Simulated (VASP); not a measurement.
# The (1 1 0) face of LiPd in VASP

Wanted: how the (1 1 0) face of LiPd relaxes, and what it costs to take an electron out. The start is a cell from a database of measured crystal structures.

Method: PBEsol; plane waves and PAW (Li, Pd), in VASP 6.6.1.

Most raw output is cut from this account.

**1. The structure**

The cell holds 12 atoms: 6 Li and 6 Pd. Cell: a = 2.986 Å, b = 4.223 Å, c = 25.557 Å, α = 90.0°, β = 90.0°, γ = 90.0°. It derives from LiPd. The (1 1 0) slab of LiPd, cut from the database cell. Vacuum lies along c.

**2. Surface relaxation**

The free atoms relax, while those held by selective dynamics keep their cut positions.

INCAR reads:

```
SYSTEM = LiPd
PREC = Normal
ENCUT = 300
EDIFF = 1E-05
NELM = 120
ISMEAR = 1
SIGMA = 0.1
LREAL = .FALSE.
ALGO = Fast
GGA = PS
NBANDS = 45
LORBIT = 11
LWAVE = .FALSE.
LCHARG = .FALSE.
KPAR = 2
IBRION = 2
NSW = 40
ISIF = 2
EDIFFG = -0.03
POTIM = 0.4
MAXMIX = 40
IDIPOL = 3
LDIPOL = .TRUE.
DIPOL = 0.5 0.5 0.5
```

POSCAR reads:

```
LiPd
1.0
    2.9860000000      0.0000000000      0.0000000000
    0.0000000000      4.2228416972      0.0000000000
    0.0000000000      0.0000000000     25.5571042431
Li Pd
6 6
Selective dynamics
Direct
    0.0000000000      0.5000000000      0.2934604800  F F F
    0.0000000000      0.0000000000      0.3760762900  F F F
    0.0000000000      0.5000000000      0.4586921000  F F F
    0.0000000000      0.0000000000      0.5413079000  T T T
    0.0000000000      0.5000000000      0.6239237100  T T T
    0.0000000000      0.0000000000      0.7065395200  T T T
    0.5000000000      0.0000000000      0.2934604800  F F F
    0.5000000000      0.5000000000      0.3760762900  F F F
    0.5000000000      0.0000000000      0.4586921000  F F F
    0.5000000000      0.5000000000      0.5413079000  T T T
    0.5000000000      0.0000000000      0.6239237100  T T T
    0.5000000000      0.5000000000      0.7065395200  T T T
```

KPOINTS reads:

```
Automatic mesh
0
Gamma
7 5 1
0 0 0
```

Potentials, in the order of the species: Li and Pd (PBE family, release 64).

The run is started by

```
$ mpirun -np 2 vasp_std
```

Wall time 2.2 min (2 MPI ranks of Intel Xeon 6975P-C (Granite Rapids), shared host); peak memory 0.4 GiB.

The PAW data sets were made with PBE, which is usual practice but a small mismatch for other functionals. The run keeps the 4 symmetry operations of its start, so it cannot find a distortion of lower symmetry.

Step by step:

| step | energy less that of the first step (eV) | largest force (eV/Å) |
| --- | --- | --- |
| 1 | 0.0000 | 0.5675 |
| 2 | -0.0136 | 0.5079 |
| 3 | -0.0454 | 0.3100 |
| 4 | -0.0562 | 0.5949 |
| 5 | -0.0615 | 0.3957 |
| 6 | -0.0767 | 0.3096 |
| 7 | -0.0964 | 0.2337 |
| 8 | -0.0967 | 0.2734 |
| 9 | -0.1046 | 0.1256 |
| 10 | -0.1067 | 0.0587 |
| 11 | -0.1071 | 0.0464 |
| 12 | -0.1078 | 0.0415 |
| 13 | -0.1080 | 0.0623 |
| 14 | -0.1084 | 0.0406 |
| 15 | -0.1086 | 0.0431 |
| 16 | -0.1088 | 0.0393 |
| 17 | -0.1090 | 0.0636 |
| 18 | -0.1096 | 0.0295 |

The atoms that moved most (Å):

| atom | dx | dy | dz | length |
| --- | --- | --- | --- | --- |
| Pd12 | 0.000 | 0.000 | -0.308 | 0.308 |
| Li5 | 0.000 | 0.000 | -0.172 | 0.172 |
| Li6 | 0.000 | 0.000 | 0.103 | 0.103 |
| Pd10 | 0.000 | 0.000 | -0.084 | 0.084 |
| Li4 | 0.000 | 0.000 | -0.016 | 0.016 |
| Pd11 | 0.000 | 0.000 | -0.013 | 0.013 |

The relaxed structure:

```xyz
12
Lattice="2.9860 0.0000 0.0000 0.0000 4.2228 0.0000 0.0000 0.0000 25.5571" Properties=species:S:1:pos:R:3
Li    0.0000    2.1114    7.5000
Li    0.0000    0.0000    9.6114
Li    0.0000    2.1114   11.7228
Li    0.0000    0.0000   13.8180
Li    0.0000    2.1114   15.7734
Li    0.0000    0.0000   18.1604
Pd    1.4930    0.0000    7.5000
Pd    1.4930    2.1114    9.6114
Pd    1.4930    0.0000   11.7228
Pd    1.4930    2.1114   13.7507
Pd    1.4930    0.0000   15.9330
Pd    1.4930    2.1114   17.7488
```

This step gave:

```
electronic cycles                               : 145
electrons                                       : 66
free energy (TOTEN)                             : -49.82 eV
energy at zero smearing                         : -49.82 eV
Fermi energy                                    : 0.8278 eV
labelled metallic, from the levels on this mesh : yes
dipole moment                                   : 0, 0, -0.02653 e·Å
```

The run ended after 18 ionic steps, 0.110 eV below its first step, once the forces on the free atoms met EDIFFG = -0.03.

Only the dipole across the slab is computed (IDIPOL = 3); zeros along the plane are no results.

VASP counts the dipole in electrons times Å, so a positive number points the physical dipole along −c.

**3. Vacuum level and density of states**

A static run writes the electrostatic potential without exchange and correlation (LVHAR), which is flat in the vacuum and gives the level to count from. The dipole correction cancels the field that unlike faces would set up across the vacuum.

INCAR reads:

```
SYSTEM = LiPd
PREC = Normal
ENCUT = 300
EDIFF = 1E-06
NELM = 120
ISMEAR = 1
SIGMA = 0.1
LREAL = .FALSE.
ALGO = Fast
GGA = PS
NBANDS = 61
LORBIT = 11
LWAVE = .TRUE.
LCHARG = .TRUE.
IDIPOL = 3
LDIPOL = .TRUE.
DIPOL = 0.5 0.5 0.498
LVHAR = .TRUE.
LVACPOTAV = .TRUE.
LELF = .TRUE.
NEDOS = 1500
```

POSCAR reads:

```
LiPd
1.0
    2.9860000000      0.0000000000      0.0000000000
    0.0000000000      4.2228416972      0.0000000000
    0.0000000000      0.0000000000     25.5571042431
Li Pd
6 6
Direct
    0.0000000000      0.5000000000      0.2934604800
    0.0000000000      0.0000000000      0.3760762900
    0.0000000000      0.5000000000      0.4586921000
    0.0000000000      0.0000000000      0.5406729093
    0.0000000000      0.5000000000      0.6171824744
    0.0000000000      0.0000000000      0.7105816600
    0.5000000000      0.0000000000      0.2934604800
    0.5000000000      0.5000000000      0.3760762900
    0.5000000000      0.0000000000      0.4586921000
    0.5000000000      0.5000000000      0.5380371309
    0.5000000000      0.0000000000      0.6234282598
    0.5000000000      0.5000000000      0.6944742326
```

KPOINTS is that of step 2.

KPOINTS_OPT reads:

```
Line mode
14
Line-mode
Reciprocal
  0.00000000   0.00000000   0.00000000 GAMMA
  0.50000000   0.00000000   0.00000000 X

  0.50000000   0.00000000   0.00000000 X
  0.50000000   0.50000000   0.00000000 S

  0.50000000   0.50000000   0.00000000 S
  0.00000000   0.50000000   0.00000000 Y

  0.00000000   0.50000000   0.00000000 Y
  0.00000000   0.00000000   0.00000000 GAMMA

  0.00000000   0.00000000   0.00000000 GAMMA
  0.50000000   0.50000000   0.00000000 S
```

The run is started by

```
$ mpirun -np 2 vasp_std
```

The job ended after 1.8 min (2 MPI ranks; peak memory 0.42 GiB; 3.6 min of CPU time).

Numbers from this step:

```yaml
electronic_cycles: 28
fermi_energy: 0.8263 eV
dos_at_the_fermi_level: 4.196 states/eV/cell
dipole_moment: 0, 0, -0.02711 e·Å
vacuum_levels: 4.692, 5.082 eV
work_functions_of_the_upper_and_lower_face: 3.866, 4.256 eV
```

The electronic bands at the labelled points (eV, zero at the Fermi level; # counts the bands kept):

| point | #31 | #32 | #33 | #34 | #35 | #36 | #37 | #38 |
| --- | --- | --- | --- | --- | --- | --- | --- | --- |
| Γ | -0.86 | -0.79 | -0.75 | -0.43 | -0.36 | 0.69 | 1.35 | 1.70 |
| 0.54 of the way | -0.78 | -0.75 | -0.48 | -0.22 | 0.84 | 2.27 | 3.39 | 4.08 |
| X | 0.16 | 0.78 | 1.39 | 1.52 | 1.68 | 1.81 | 2.33 | 2.95 |
| 0.46 of the way | 0.69 | 0.95 | 1.42 | 1.49 | 1.51 | 1.72 | 2.23 | 2.51 |
| S | 1.47 | 1.52 | 1.52 | 1.60 | 1.83 | 1.84 | 1.95 | 1.95 |
| 0.54 of the way | -0.96 | -0.93 | -0.43 | -0.42 | 0.33 | 0.41 | 1.54 | 1.55 |
| Y | -0.81 | -0.76 | -0.69 | -0.67 | -0.32 | -0.20 | 0.96 | 0.98 |
| 0.46 of the way | -0.78 | -0.73 | -0.71 | -0.57 | 0.10 | 0.65 | 0.91 | 1.47 |
| Γ | -0.86 | -0.79 | -0.75 | -0.43 | -0.36 | 0.69 | 1.35 | 1.70 |
| 0.46 of the way | -1.12 | -0.96 | -0.76 | -0.08 | 1.21 | 1.47 | 2.40 | 2.68 |
| S | 1.47 | 1.52 | 1.52 | 1.60 | 1.83 | 1.84 | 1.95 | 1.95 |

Of the projections kept (Li, Pd), the largest for each band there; the rest of the weight can lie on other orbitals:

| point | #31 | #32 | #33 | #34 | #35 | #36 | #37 | #38 |
| --- | --- | --- | --- | --- | --- | --- | --- | --- |
| Γ | Pd 1.00 | Pd 1.00 | Pd 1.00 | Pd 0.83 | Pd 0.99 | Pd 0.75 | Pd 0.66 | Pd 0.67 |
| X | Pd 0.70 | Pd 0.75 | Pd 0.93 | Pd 0.92 | Pd 0.77 | Pd 0.91 | Pd 0.88 | Pd 0.78 |
| S | Pd 0.66 | Pd 0.69 | Pd 0.69 | Pd 0.68 | Pd 0.82 | Pd 0.82 | Pd 0.88 | Pd 0.89 |
| Y | Pd 1.00 | Pd 1.00 | Pd 1.00 | Pd 1.00 | Pd 0.77 | Pd 0.76 | Pd 0.84 | Pd 0.87 |
| Γ | Pd 1.00 | Pd 1.00 | Pd 1.00 | Pd 0.83 | Pd 0.99 | Pd 0.75 | Pd 0.66 | Pd 0.67 |
| S | Pd 0.66 | Pd 0.69 | Pd 0.69 | Pd 0.68 | Pd 0.82 | Pd 0.82 | Pd 0.88 | Pd 0.89 |

The density of states has structure finer than the step of the table below, so its rows give means over 1 eV, whole bins alone (the curve runs from -6.20 to 7.99 eV). Peaks (eV: height): total -2.9: 33.5, -2.7: 23.6, -2.1: 20.3, -1.6: 31.4; Li s -3.4: 0.422, -3.2: 0.568, -3.0: 0.579, -2.4: 0.391; Li p 2.2: 0.692, 2.8: 1.17, 4.9: 0.971, 7.5: 0.868; Pd s -4.2: 1.27, -4.0: 1.40, -3.7: 1.96, -3.1: 1.54; Pd p 2.8: 2.05, 3.9: 1.49, 4.9: 1.28, 6.3: 1.51.

Table of density of states by energy, zero at the Fermi level; means over each step; values in states/eV/cell:

| energy (eV) | total | Li s | Li p | Pd s | Pd p | Pd d |
| --- | --- | --- | --- | --- | --- | --- |
| -5 | 0.670 | 0.0762 | 0.0123 | 0.294 | 0.0158 | 0.0179 |
| -4 | 3.10 | 0.160 | 0.161 | 0.987 | 0.108 | 0.728 |
| -3 | 20.8 | 0.354 | 0.497 | 0.870 | 0.437 | 15.8 |
| -2 | 20.3 | 0.150 | 0.365 | 0.235 | 0.450 | 17.1 |
| -1 | 18.3 | 0.0642 | 0.163 | 0.335 | 0.312 | 16.1 |
| 0 | 4.50 | 0.127 | 0.168 | 0.352 | 0.488 | 2.43 |
| 1 | 3.37 | 0.0927 | 0.268 | 0.382 | 0.596 | 0.820 |
| 2 | 3.62 | 0.0826 | 0.400 | 0.269 | 0.842 | 0.714 |
| 3 | 3.71 | 0.0692 | 0.439 | 0.188 | 0.855 | 0.778 |
| 4 | 3.84 | 0.0465 | 0.423 | 0.122 | 0.839 | 0.595 |
| 5 | 3.26 | 0.0419 | 0.358 | 0.0681 | 0.550 | 0.413 |
| 6 | 4.61 | 0.0442 | 0.298 | 0.322 | 0.658 | 0.391 |
| 7 | 5.14 | 0.0735 | 0.354 | 0.331 | 0.588 | 0.425 |

Zero at the Fermi level. The planar average of the electrostatic potential by height:

height (Å), planar average of the electrostatic potential (eV) and a bar from the least value:
```
      0.0        4.1 ##############################
      0.5        4.3 ##############################
      1.0        4.3 ##############################
      1.5        4.3 ##############################
      2.0        4.3 ##############################
      2.5        4.3 ##############################
      3.0        4.3 ##############################
      3.5        4.3 ##############################
      4.0        4.3 ##############################
      4.5        4.2 ##############################
      5.0        4.2 ##############################
      5.5        4.0 ##############################
      6.0        3.5 #############################
      6.5        1.4 #########################
      7.0       -6.7 ##########
      7.5      -12.2 
      8.0       -6.3 ###########
      8.5        1.0 ########################
      9.0       -4.1 ###############
      9.5      -11.6 #
     10.0       -8.3 #######
     10.5        0.1 ######################
     11.0       -2.1 ##################
     11.5      -10.6 ###
     12.0      -10.0 ####
     12.5       -1.4 ####################
     13.0       -1.7 ###################
     13.5      -10.1 ####
     14.0      -10.5 ###
     14.5       -1.9 ###################
     15.0        0.3 #######################
     15.5       -8.2 #######
     16.0      -11.4 #
     16.5       -4.6 ##############
     17.0       -1.6 ###################
     17.5       -8.8 ######
     18.0      -10.9 ##
     18.5       -3.6 ################
     19.0        1.8 #########################
     19.5        3.2 ############################
     20.0        3.7 #############################
     20.5        3.8 #############################
     21.0        3.9 #############################
     21.5        3.9 #############################
     22.0        3.9 #############################
     22.5        3.9 #############################
     23.0        3.9 #############################
     23.5        3.9 #############################
     24.0        3.9 #############################
     24.5        3.9 #############################
     25.0        3.9 #############################
```

Density of states in the PAW spheres, an atom over height of the layer and energy from the Fermi level.

Values in states/eV, 22 rows by 8 columns, each cell a mean:
```
0.19 0.16 0.19 0.19 0.05 0.25 0.27 0.05
0.23 0.26 0.26 0.24 0.05 0.55 0.45 0.07
0.37 0.51 0.51 0.50 0.04 1.13 0.86 0.05
1.09 1.11 0.81 0.75 0.03 3.18 2.98 0.05
2.10 1.71 1.94 1.70 0.04 3.02 3.25 0.03
2.66 1.61 1.78 1.91 0.07 2.58 4.08 0.07
1.79 1.32 1.30 1.38 0.09 2.11 3.13 0.06
1.47 1.23 1.27 1.44 0.11 2.13 2.66 0.06
1.46 2.16 1.78 1.61 0.14 3.59 2.88 0.08
0.83 1.76 1.78 1.79 0.21 3.84 2.55 0.13
0.27 0.50 0.66 0.71 0.12 1.26 0.83 0.07
0.12 0.23 0.28 0.30 0.08 0.44 0.27 0.04
0.06 0.14 0.14 0.14 0.05 0.24 0.15 0.03
0.03 0.06 0.07 0.07 0.03 0.12 0.07 0.01
0.01 0.02 0.04 0.04 0.01 0.05 0.02 0.00
0.00 0.00 0.00 0.00 0.00 0.00 0.00 0.00
0.00 0.00 0.00 0.00 0.00 0.00 0.00 0.00
0.00 0.00 0.00 0.00 0.00 0.00 0.00 0.00
0.00 0.00 0.00 0.00 0.00 0.00 0.00 0.00
0.00 0.00 0.00 0.00 0.00 0.00 0.00 0.00
0.00 0.00 0.00 0.00 0.00 0.00 0.00 0.00
0.00 0.00 0.00 0.00 0.00 0.00 0.00 0.00
```
Columns: height of the layer (Å) from 7.5 to 18.2 (not evenly spaced); rows upwards: energy from the Fermi level (eV) from -7.9 to 0.5.

Force by atom:

| atom | x (eV/Å) | y (eV/Å) | z (eV/Å) | size |
| --- | --- | --- | --- | --- |
| Li1 | 0.000 | 0.000 | -0.188 | 0.188 |
| Li2 | 0.000 | 0.000 | -0.057 | 0.057 |
| Li3 | 0.000 | 0.000 | -0.153 | 0.153 |
| Li4 | 0.000 | 0.000 | 0.010 | 0.010 |
| Li5 | 0.000 | 0.000 | -0.019 | 0.019 |
| Li6 | 0.000 | 0.000 | 0.006 | 0.006 |
| Pd7 | 0.000 | 0.000 | 0.576 | 0.576 |
| Pd8 | 0.000 | 0.000 | -0.056 | 0.056 |
| Pd9 | 0.000 | 0.000 | -0.088 | 0.088 |
| Pd10 | 0.000 | 0.000 | 0.028 | 0.028 |
| Pd11 | 0.000 | 0.000 | -0.025 | 0.025 |
| Pd12 | 0.000 | 0.000 | -0.032 | 0.032 |

Electrostatic potential energy in the ca plane at fractional y = 0.000, with atoms of Li and Pd within 0.2 Å of it. With pseudopotentials it is smooth inside the atoms' cores, unlike the true potential.

Ten even steps from '0' (-60 eV) to '9' (5 eV), each cell a mean:
```
99999999999999999999999997668999999986678999
99999999999999999997557998889986568998889975
99999999999999999973003899999962015899999841
99999999999999999961001799999840003899999720
99999999999999999962002799999840004899999730
99999999999999999985335899899974237999899863
99999999999999999998889998778998789987789998
99999999999999999999999987568999999986568999
```
Columns run along c (16.0 Å, from fractional 0.00 to 0.63 of the cell; values clipped at the 3rd and 97th percentile), rows up along a (3.0 Å). Atoms in or near the plane, at fractional coordinates: Li at (0.38, 0.00), Li at (0.54, 0.00), Pd at (0.29, 0.50), Pd at (0.46, 0.50), Pd at (0.62, 0.50).

Valence density in the ca plane at fractional y = 0.000, with atoms of Li and Pd within 0.2 Å of it. It is the smooth field of the valence electrons, not physical close to the nuclei.

Ten steps, logarithmic in the rise over the least value, from '0' (0.0 e/Å³) to '9' (5.7 e/Å³), each cell a mean:
```
00000000000000000123333221111233433211111233
00000000000000001235665321112345664321112356
00000000000000001257887532122468886422123478
00000000000000001368998532222479997432223589
00000000000000001358997532222468987422223579
00000000000000001246776422112357775321122467
00000000000000000124444321111234543221112344
00000000000000000122333211111223332211111233
```
Columns run along c (16.0 Å, from fractional 0.00 to 0.63 of the cell), rows up along a (3.0 Å). Atoms in or near the plane, at fractional coordinates: Li at (0.38, 0.00), Li at (0.54, 0.00), Pd at (0.29, 0.50), Pd at (0.46, 0.50), Pd at (0.62, 0.50).

ELF in the ca plane at fractional y = 0.000, with atoms of Li and Pd within 0.2 Å of it. It is the smooth field of the valence electrons, not physical close to the nuclei.

Ten even steps from '0' (0.00) to '9' (0.31), each cell a mean:
```
00000000000000123567777861001687778840003788
00000000000000123578768985214888679873126898
00000000000000123586214998557895127987567883
00000000000041123583001999777881003988777860
00000000000010123584003998767893005987677871
00000000000000123578547997336898458985347897
00000000000000123567778873002788888861004888
00000000000000123567788850000588888730002688
```
Columns run along c (16.0 Å, from fractional 0.00 to 0.63 of the cell), rows up along a (3.0 Å). Atoms in or near the plane, at fractional coordinates: Li at (0.38, 0.00), Li at (0.54, 0.00), Pd at (0.29, 0.50), Pd at (0.46, 0.50), Pd at (0.62, 0.50).

The map of layer states is cut here 0.5 eV above the Fermi level, so it leaves out the states above that.

The vacuum level lies 3.87 eV above the Fermi level at the upper face; the two faces differ by 0.39 eV, the step that the slab's dipole of -0.027 e·Å makes.

VASP counts the dipole in electrons times Å, so a positive number points the physical dipole along −c.

The program found no field-free point at its default tolerance, but its printed level agrees with the flat part of the planar average.

On this mesh the fine structure of the density of states is sampling noise, and high empty states may be cut by the number of bands.

**4. Tunnelling image, filled states within 1 eV**

A partial density over this window, at constant height above the top atom, is the Tersoff-Hamann picture of a tunnelling image.

INCAR reads:

```
SYSTEM = LiPd
PREC = Normal
ENCUT = 300
EDIFF = 1E-05
NELM = 120
ISMEAR = 1
SIGMA = 0.1
LREAL = .FALSE.
ALGO = Fast
GGA = PS
NBANDS = 62
LWAVE = .FALSE.
LCHARG = .FALSE.
ISTART = 1
LPARD = .TRUE.
NBMOD = -3
EINT = -1 0
LSEPB = .FALSE.
LSEPK = .FALSE.
```

POSCAR is that of step 3.

KPOINTS is that of step 3.

The run starts from files that an earlier step left in the folder.

The run is started by

```
$ mpirun -np 2 vasp_std
```

Run time: 1.8 s. Hardware: 2 MPI ranks; 2.1 s of CPU time.

Local density of states in the window along a and b. Constant height, 2.5 Å above the top atom.

Ten even steps from '_' (4.61 × 1e-4 e/Å³) to '@' (7.19 × 1e-4 e/Å³), each cell a mean:
```
__________......::::------------------::::......________
__________....::::::------======------::::::....________
__________....::::------==========------::::....________
________......::----==================----::......______
________....::::----====++++++++++====----::::....______
________....::----====++++++++++++++====----::....______
________....::----==++++**********++++==----::....______
________..::::--==++++****######****++++==--::::..______
________..::::--==++**####%%%%%%####**++==--::::..______
________..::::--==++**##%%@@@@@@%%##**++==--::::..______
________..::::--==**##%%@@@@@@@@@@%%##**==--::::..______
________..::::--==++##%%%%@@@@@@%%%%##++==--::::..______
________..::::--==++**##%%%%%%%%%%##**++==--::::..______
________..::::--==++++**##########**++++==--::::..______
________....::--====++++**********++++====--::....______
________....::----====++++******++++====----::....______
________....::::--======++++++++++======--::::....______
________....::::----======++++++======----::::....______
__________....::::----==============----::::....________
__________....::::------==========------::::....________
__________....::::::------------------::::::....________
__________......::::------------------::::......________
```
Columns: along a (fractional) from 0 to 0.964; rows upwards: along b (fractional) from 0 to 0.972.

Partial charge density in the ca plane at fractional y = 0.000, with atoms of Li and Pd within 0.2 Å of it. It is the smooth field of the valence electrons, not physical close to the nuclei.

Ten steps, logarithmic in the rise over the least value, from '0' (0.0 Å⁻³) to '9' (1.1 Å⁻³), each cell a mean:
```
00000000000000000112222110000112322110001122
00000000000000001234554310001135653211111346
00000000000000001357886421001247875321112478
00000000000000001357997521001358986321112589
00000000000000001357887421001257875321112579
00000000000000001246775321001246764211112367
00000000000000000123443210001123432111011234
00000000000000000111111110000111221110001111
```
Columns run along c (16.0 Å, from fractional 0.00 to 0.63 of the cell), rows up along a (3.0 Å). Atoms in or near the plane, at fractional coordinates: Li at (0.38, 0.00), Li at (0.54, 0.00), Pd at (0.29, 0.50), Pd at (0.46, 0.50), Pd at (0.62, 0.50).

Shared out to the nearest atoms, the partial charge density has 90 % on Pd; its largest share on one atom is 20 % (Pd11), and it takes 6 of the 12 atoms to pass 80 %.

Between its 5th and 95th percentile the partial density varies by a factor of 1.4, which sets the contrast of the image.

(Continued in part 2 of 2.)

[Lines on the potential files, build, host, timing and source positions are cut from VASP's logs without a mark.]

[Logs are printed without paths, hosts, clocks, repeated set-up lines and the standing remarks that a program may print on its own settings, such as how far it seeks lower states.]

[Hosts, paths, dates, database ids (printed as entryN), source tags and the programs' standing remarks are cut or masked in the printed files.]

[In band tables of VASP the shares of atoms and orbitals are scaled to a sum of 1 inside the atoms' spheres.]

[Runs that stopped without an error message from VASP are left out.]
